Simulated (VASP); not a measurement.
# LiCuO2 (P4/mmm) in VASP: single point with r2SCAN

Aim: the single point of LiCuO2 with r2SCAN.

Program: VASP 6.6.1. These are calculated values, not measurements. Logs are shortened: lines on timing, memory, paths and dates and some standing lists are left out, and cuts for length are marked.

## Step 1: The cell of the first run

Symmetry: P4/mmm, No. 123, tetragonal system. The conventional cell has a = 3.550 Å, b = 3.550 Å, c = 2.925 Å, α = 90.00°, β = 90.00°, γ = 90.00°. Li (site symmetry 4/mmm) has 8 O at 2.30 Å and 8 Cu at 2.90 Å and 2 Li at 2.92 Å within 3.0 Å. Cu (site symmetry 4/mmm) has 4 O at 1.77 Å within 2.4 Å. O (site symmetry mmm) has 2 Cu at 1.77 Å and 4 Li at 2.30 Å within 2.4 Å.

## Step 2: Single point, r2SCAN, collinear spin

File POSCAR:

```
LiCuO2
1.0
    3.5495350100      3.5495350100      0.0000000000
    0.0000000000      3.5495350100      2.9247003100
    3.5495350100      0.0000000000      2.9247003100
Li Cu O
2 2 4
Direct
    0.2500000000      0.2500000000      0.2500000000
    0.7500000000      0.7500000000      0.7500000000
    0.0000000000      0.0000000000      0.0000000000
    0.5000000000      0.5000000000      0.5000000000
    0.2500000000      0.2500000000      0.7500000000
    0.7500000000      0.7500000000      0.2500000000
    0.2500000000      0.7500000000      0.2500000000
    0.7500000000      0.2500000000      0.7500000000
```

File INCAR.step1:

```
SYSTEM = LiCuO2
PREC = Accurate
ENCUT = 830
ISMEAR = 0
SIGMA = 0.0874
LREAL = .False.
LASPH = .True.
NELM = 200
ISPIN = 2
MAGMOM = 0 0 1 1 0 0 0 0
LMAXMIX = 4
NBANDS = 48
GGA = PE
ALGO = Normal
EDIFF = 1E-5
LWAVE = .True.
LCHARG = .False.
GGA_COMPAT = .False.
```

File INCAR.step2:

```
SYSTEM = LiCuO2
PREC = Accurate
ENCUT = 830
EDIFF = 1E-6
ISMEAR = 0
SIGMA = 0.0874
LREAL = .False.
LASPH = .True.
NELM = 200
ALGO = Normal
ISIF = 2
LWAVE = .False.
LCHARG = .False.
ISPIN = 2
MAGMOM = 0 0 1 1 0 0 0 0
LORBIT = 11
LMAXMIX = 4
METAGGA = R2SCAN
LMIXTAU = .True.
NBANDS = 48
ISTART = 1
GGA_COMPAT = .False.
```

File KPOINTS:

```
regular mesh
0
Gamma
  5 5 5
  0 0 0
```

Potentials or basis: VASP PAW PBE potentials, release 64 (Li_sv, Cu_sv_GW, O).

On the command line:

```bash
> cat potpaw_PBE.64/Li_sv/POTCAR potpaw_PBE.64/Cu_sv_GW/POTCAR potpaw_PBE.64/O/POTCAR > POTCAR
> cp INCAR.step1 INCAR
> mpirun -np 1 vasp_std > vasp.out
> cp INCAR.step2 INCAR
> mpirun -np 1 vasp_std > vasp.out
```

OUTCAR:

```text
SYSTEM = LiCuO2
   PREC = Accurate
   ENCUT = 830
   EDIFF = 1E-6
   ISMEAR = 0
   LREAL = .False.
   LASPH = .True.
   NELM = 200
   ISIF = 2
   ISPIN = 2
   LORBIT = 11
   METAGGA = R2SCAN
   ISTART = 1

 ion  position               nearest neighbor table
   1  0.250  0.250  0.250-
   2  0.750  0.750  0.750-
   3  0.000  0.000  0.000-   5 1.77   6 1.77   7 1.77   8 1.77
   4  0.500  0.500  0.500-   5 1.77   6 1.77   7 1.77   8 1.77
   5  0.250  0.250  0.750-   3 1.77   4 1.77
   6  0.750  0.750  0.250-   3 1.77   4 1.77
   7  0.250  0.750  0.250-   3 1.77   4 1.77
   8  0.750  0.250  0.750-   3 1.77   4 1.77

  LATTYP: Found a body centered tetragonal cell.
 ALAT       =     5.0198005513
 C/A-ratio  =     1.1652655440

  Lattice vectors:

 A1 = (   0.0000000000,  -3.5495350100,  -2.9247003100)
 A2 = (   0.0000000000,   3.5495350100,  -2.9247003100)
 A3 = (   3.5495350100,   0.0000000000,   2.9247003100)

Analysis of symmetry for initial positions (statically):
=====================================================================
 Subroutine PRICEL returns following result:

  LATTYP: Found a simple tetragonal cell.
 ALAT       =     3.5495350100
 C/A-ratio  =     0.8239671680
[... 12 lines left out ...]
 Subroutine GETGRP returns: Found 16 space group operations
 (whereof 16 operations were pure point group operations)
 out of a pool of 16 trial point group operations.

The static configuration has the point symmetry D_4h.

Analysis of symmetry for dynamics (positions and initial velocities):
=====================================================================
 Subroutine PRICEL returns following result:

  LATTYP: Found a simple tetragonal cell.
 ALAT       =     3.5495350100
 C/A-ratio  =     0.8239671680
[... 12 lines left out ...]
 Subroutine GETGRP returns: Found 16 space group operations
 (whereof 16 operations were pure point group operations)
 out of a pool of 16 trial point group operations.

The dynamic configuration has the point symmetry D_4h.

Analysis of structural, dynamic, and magnetic symmetry:
[... 158 lines left out ...]

 number of electron      68.0000010 magnetization       0.0001773

 Free energy of the ion-electron system (eV)
  ---------------------------------------------------
  ext. energy  EPLUGINS =         0.00000000
  ---------------------------------------------------
  free energy    TOTEN  =       -58.23663091 eV

  energy without entropy =      -58.21600159  energy(sigma->0) =      -58.22631625

 E-fermi :   3.2986     XC(G=0): -11.9376

 val. band max:        3.2926165963   @ k =  -0.4000   0.4000   0.0000
 cond. band min:       3.3208972509   @ k =  -0.2000   0.4000   0.2000
 fundamental gap:      0.0282806546
 Fermi energy:         3.2986029968

 spin component 1

 k-point     1 :       0.0000    0.0000    0.0000
  band No.  band energies     occupation
      1    -114.0285      1.00000
      2    -114.0280      1.00000
      3     -70.0542      1.00000
      4     -70.0542      1.00000
      5     -70.0540      1.00000
      6     -70.0540      1.00000
[... 871 lines left out ...]
     45      17.8837      0.00000
     46      19.0953      0.00000
 Fermi energy:         3.2986029968

 spin component 2

 k-point     1 :       0.0000    0.0000    0.0000
  band No.  band energies     occupation
      1    -114.0282      1.00000
      2    -114.0277      1.00000
      3     -70.0539      1.00000
      4     -70.0539      1.00000
      5     -70.0537      1.00000
      6     -70.0537      1.00000
[... 871 lines left out ...]
     45      17.8833      0.00000
     46      19.0954      0.00000
 [bands above 46 left out]

------------------------ aborting loop because EDIFF is reached ----------------------------------------

  FORCE on cell =-STRESS in cart. coord.  units (eV):
  Direction    XX          YY          ZZ          XY          YZ          ZX
  --------------------------------------------------------------------------------------
  -------------------------------------------------------------------------------------
  Total        6.4958710      6.4958710     -0.7275565      0.0000000      0.0000000     -0.0000000
  in kB      141.2191789    141.2191789    -15.8169602      0.0000000      0.0000000     -0.0000000
  external PRESSURE =      88.8737992 kB  Pullay stress =       0.0000000 kB

 VOLUME and BASIS-vectors are now :
 -----------------------------------------------------------------------------
  energy-cutoff  :      830.00
  volume of cell :       73.70
      direct lattice vectors                 reciprocal lattice vectors
     3.549535010  3.549535010  0.000000000     0.140863521  0.140863521 -0.170957687
     0.000000000  3.549535010  2.924700310    -0.140863521  0.140863521  0.170957687
     3.549535010  0.000000000  2.924700310     0.140863521 -0.140863521  0.170957687

 POSITION                                       TOTAL-FORCE (eV/Angst)
 -----------------------------------------------------------------------------------
      1.77477      1.77477      1.46235        -0.000000      0.000000     -0.000000
      5.32430      5.32430      4.38705        -0.000000      0.000000     -0.000000
      0.00000      0.00000      0.00000        -0.000000     -0.000000     -0.000000
      3.54954      3.54954      2.92470         0.000000     -0.000000      0.000000
      3.54954      1.77477      2.92470        -0.000000     -0.000000      0.000000
      3.54954      5.32430      2.92470         0.000000     -0.000000      0.000000
      1.77477      3.54954      2.92470        -0.000000     -0.000000     -0.000000
      5.32430      3.54954      2.92470         0.000000      0.000000     -0.000000
 -----------------------------------------------------------------------------------
    total drift:                               -0.000000     -0.000000      0.000000

  FREE ENERGIE OF THE ION-ELECTRON SYSTEM (eV)
  ---------------------------------------------------
  free  energy   TOTEN  =       -58.2366309107 eV

  energy  without entropy=      -58.2160015940  energy(sigma->0) =      -58.22631625

 total charge

# of ion       s       p       d       f       tot
--------------------------------------------------
    1        2.006   0.011   0.000   0.000   2.017
    2        2.006   0.011   0.000   0.000   2.017
    3        2.289   6.623   8.757   0.037  17.706
    4        2.289   6.623   8.757   0.037  17.706
    5        1.569   3.471   0.000   0.000   5.039
    6        1.569   3.471   0.000   0.000   5.039
    7        1.569   3.471   0.000   0.000   5.039
    8        1.569   3.471   0.000   0.000   5.039
--------------------------------------------------
tot         14.865  27.150  17.515   0.074  59.605

 magnetization (x)

# of ion       s       p       d       f       tot
--------------------------------------------------
    1        0.000   0.000   0.000   0.000   0.000
    2        0.000   0.000   0.000   0.000   0.000
    3        0.000  -0.000   0.000  -0.000   0.000
    4        0.000  -0.000   0.000  -0.000   0.000
    5        0.000  -0.000   0.000   0.000  -0.000
    6        0.000  -0.000   0.000   0.000  -0.000
    7        0.000  -0.000   0.000   0.000  -0.000
    8        0.000  -0.000   0.000   0.000  -0.000
--------------------------------------------------
tot          0.000  -0.000   0.000  -0.000   0.000
```

Wall time 24 min (1 thread of Intel Xeon Platinum 8488C (Sapphire Rapids), shared host); peak memory 0.56 GiB.

Results:

* Free energy: -58.2366 eV
* Pressure: 8.9 GPa
* Band gap on the k mesh: zero (filled and empty bands overlap)
* Net moment: 0.00 μB per cell
* Valence electrons inside the program's atomic spheres: Li 2.02; Cu 17.71; O 5.04

Stress tensor (GPa, compression positive):
```
14.12  0.00  0.00
 0.00 14.12  0.00
 0.00  0.00 -1.58
```

Caveat: the cell stands under pressure; the PAW data sets were made with another functional, which shifts forces and pressure a little; semilocal functionals often make such compounds metallic where correlation or magnetic order opens a gap, which also shifts bond lengths.
